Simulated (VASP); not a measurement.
VASP ran on this input.

KPOINTS:
```
Automatic
0
G
 5 5 5
0 0 0
```

**INCAR**
```
# general
SYSTEM =KNbO3
PREC   =Accurate
ENCUT  =520   # plane-wave cut-off (eV)
LREAL  =.FALSE.   # projection in real space or not
LASPH  =.TRUE.   # aspherical one-centre terms

# electronic loop
EDIFF  =1E-6   # SCF stop (eV)
NELM   =100   # most electronic steps
ALGO   =Normal
LMAXMIX=4   # l cut-off of mixed one-centre charges

# smearing
ISMEAR =0
SIGMA  =0.05   # width (eV)

# functional
GGA    =PS

# ions
IBRION =2
NSW    =60   # most ionic steps
ISIF   =3   # ions, shape and volume
EDIFFG =-0.02

# output
LWAVE  =.FALSE.
LCHARG =.FALSE.
```

### POSCAR
```
KNbO3
1
    2.8306728739     1.6342900423     2.3189519708
   -2.8306728739     1.6342900423     2.3189519708
   -0.0000000000    -3.2685791059     2.3189519786
K Nb O
1 1 3
Direct
  0.9866302786   0.9866302786   0.9866302786
  0.4977483201   0.4977483201   0.4977483201
  0.9687053419   0.4701930297   0.4701930297
  0.4701930297   0.9687053419   0.4701930297
  0.4701930297   0.4701930297   0.9687053419
```

POTCAR, in this order: K_sv Nb_sv O (PBE.64 set). Program: vasp_std.

### Question
Translate this PBEsol calculation to Quantum ESPRESSO's pw.x.

### Answer
One equivalent input (not run):
```
&CONTROL
  calculation = 'vc-relax'
  pseudo_dir = './pseudo'
  outdir = './out'
  tprnfor = .true.
  tstress = .true.
  nstep = 60
  forc_conv_thr = 0.00078
/
&SYSTEM
  ibrav = 0
  nat = 5
  ntyp = 3
  ecutwfc = 84
  occupations = 'smearing'
  smearing = 'gaussian'
  degauss = 0.003675
  input_dft = 'pbesol'
/
&ELECTRONS
  conv_thr = 7.3e-08
  electron_maxstep = 100
/
&IONS
/
&CELL
/
ATOMIC_SPECIES
  K 39.098 K.upf
  Nb 92.906 Nb.upf
  O 15.999 O.upf
CELL_PARAMETERS angstrom
     2.8306729    1.6342900    2.3189520
    -2.8306729    1.6342900    2.3189520
    -0.0000000   -3.2685791    2.3189520
ATOMIC_POSITIONS crystal
  K    0.9866303  0.9866303  0.9866303
  Nb   0.4977483  0.4977483  0.4977483
  O    0.9687053  0.4701930  0.4701930
  O    0.4701930  0.9687053  0.4701930
  O    0.4701930  0.4701930  0.9687053
K_POINTS automatic
  5 5 5 0 0 0
```
The two are equivalent in intent, not identical: the potentials are each code's own (VASP's PAW set, PseudoDojo norm-conserving files in pw.x), so ENCUT and ecutwfc are chosen apart and not converted; conv_thr bounds pw.x's estimated SCF error, while EDIFF bounds the energy change between steps; forc_conv_thr acts on force components and is met together with etot_conv_thr.

The structure comes from a computed database's KNbO3 entry (R3m); how it stands against other phases isn't given here. This run relaxes it. Symmetry was kept, so distortions that lower it aren't found. The start is the result of an earlier pass.
